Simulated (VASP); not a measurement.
Computed with LDA (Ceperley-Alder, Perdew-Zunger), VASP's LDA PAW potentials (set 64) (plane waves; VASP 6.6.1).

A VASP calculation is set up with these files.

### INCAR
```
SYSTEM = SrO
PREC = Accurate
ENCUT = 400
EDIFF = 1E-6
NELM = 100
ALGO = Normal
LREAL = .FALSE.
LASPH = .TRUE.
ISMEAR = -1
SIGMA = 0.01
LMAXMIX = 4
LWAVE = .FALSE.
LCHARG = .FALSE.
ISIF = 2
```

**KPOINTS**
```
Automatic
0
Gamma
8 8 8
```

POSCAR:
```
SrO
5.167570
  0.0000000000   0.5000000000   0.5000000000
  0.5000000000   0.0000000000   0.5000000000
  0.5000000000   0.5000000000   0.0000000000
Sr O
1 1
Cartesian
  0.5018540000   0.5018810000   0.4986500000
 -0.0018540000  -0.0018810000   0.0013500000
```

POTCAR, in this order: Sr_sv O (LDA.64 set). Program: vasp_std.

Output of the run:

File OSZICAR:
```
       N       E                     dE             d eps       ncg     rms          rms(c)
DAV:   1     0.554353919569E+02    0.55435E+02   -0.69744E+03  6272   0.102E+03
DAV:   2    -0.125428463886E+02   -0.67978E+02   -0.62958E+02  8712   0.220E+02
DAV:   3    -0.154676598826E+02   -0.29248E+01   -0.29109E+01  9304   0.420E+01
DAV:   4    -0.155224856878E+02   -0.54826E-01   -0.54813E-01  8168   0.396E+00
DAV:   5    -0.155229010903E+02   -0.41540E-03   -0.41540E-03  8328   0.342E-01    0.172E+01
DAV:   6    -0.135772182298E+02    0.19457E+01   -0.98058E+00  7332   0.232E+01    0.205E+01
DAV:   7    -0.134236245387E+02    0.15359E+00   -0.61623E-01  7980   0.681E+00    0.115E+01
DAV:   8    -0.133760759854E+02    0.47549E-01   -0.14950E-01  6860   0.398E+00    0.111E+00
DAV:   9    -0.133756666636E+02    0.40932E-03   -0.87128E-03 10156   0.754E-01    0.246E-01
DAV:  10    -0.133757343667E+02   -0.67703E-04   -0.61468E-04  7352   0.248E-01    0.979E-02
DAV:  11    -0.133757457230E+02   -0.11356E-04   -0.90959E-05  7424   0.855E-02    0.212E-02
DAV:  12    -0.133757463178E+02   -0.59482E-06   -0.81214E-06  7200   0.283E-02
   1 F= -.13375746E+02 E0= -.13375746E+02  d E =-.256525E-11
```

OUTCAR:
```
------------------------ aborting loop because EDIFF is reached ----------------------------------------
  FORCE on cell =-STRESS in cart. coord.  units (eV):
  Direction    XX          YY          ZZ          XY          YZ          ZX
  --------------------------------------------------------------------------------------
  Total       -1.6594660     -1.6592172     -1.6633775     -0.0007036      0.0005240      0.0005166
  in kB      -77.0690168    -77.0574636    -77.2506764     -0.0326765      0.0243356      0.0239940
  external PRESSURE =     -77.1257189 kB  Pullay stress =       0.0000000 kB
  volume of cell :       34.50
      direct lattice vectors                 reciprocal lattice vectors
     0.000000000  2.583785000  2.583785000    -0.193514553  0.193514553  0.193514553
     2.583785000  0.000000000  2.583785000     0.193514553 -0.193514553  0.193514553
     2.583785000  2.583785000  0.000000000     0.193514553  0.193514553 -0.193514553
  FREE ENERGIE OF THE ION-ELECTRON SYSTEM (eV)
  ---------------------------------------------------
  free  energy   TOTEN  =       -13.3757463178 eV

  energy  without entropy=      -13.3757463178  energy(sigma->0) =      -13.37574632
```
(Selected blocks of OUTCAR.)

At this cut-off the stress carries a Pulay error, which pulls relaxed volumes low.

The cell comes from a computed database's entry for rock-salt SrO, with the atoms moved slightly off their ideal sites, so this is not the equilibrium structure; how it stands against other phases isn't given here. The cell was not relaxed at this level. The run is one of a series of settings (GGA removed, POTCAR Sr_sv O (LDA.64 set) against the base run), some of them coarse on purpose.
